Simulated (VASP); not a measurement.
A convergence study with VASP on LiH (space group no. 225 when undisturbed): a few settings are varied, all else stays as given below, so the limit is that of these other settings. One atom is moved off its site, so that forces are finite.

```
CELL_PARAMETERS angstrom
      0.00000     2.05020     2.05020
      2.05020     0.00000     2.05020
      2.05020     2.05020     0.00000
ATOMIC_POSITIONS crystal
  Li 0.01219 0.01219 0.98781
  H  0.50000 0.50000 0.50000
```

Level of theory: PBE GGA, VASP's PBE PAW potentials (set 64) (plane waves; VASP 6.6.1). The last row used: 400 eV cut-off, 10×10×10 Γ-centred mesh, Fermi-Dirac smearing of 0.050 eV, potentials Li_sv H.

Gaps are read on the run's mesh, which can miss a band edge. Pressures include the Pulay stress of the fixed cut-off, which a tighter EDIFF doesn't remove.

```tsv
setting	E (eV/atom)	pressure (GPa)	gap on the mesh (eV)	irreducible k-points
EDIFF = 1E-01	-3.0726	-6.32	2.943	102
EDIFF = 1E-02	-3.0740	-5.39	2.996	102
EDIFF = 1E-03	-3.0741	-5.45	2.988	102
EDIFF = 1E-04	-3.0741	-5.43	2.988	102
EDIFF = 1E-05	-3.0740	-5.53	2.990	102
EDIFF = 1E-06	-3.0741	-5.52	2.990	102
EDIFF = 1E-07	-3.0741	-5.52	2.990	102
EDIFF = 1E-08	-3.0741	-5.52	2.990	102
EDIFF = 1E-10	-3.0741	-5.52	2.990	102
EDIFF = 1E-12	-3.0741	-5.52	2.990	102
```

Left out are rungs that failed or repeat a setting and relaxations that didn't move; long series are thinned to 24 rows.

The structure is a typed LiH crystal (space group no. 225). The cell was not relaxed at this level, it is distorted from the ideal structure.
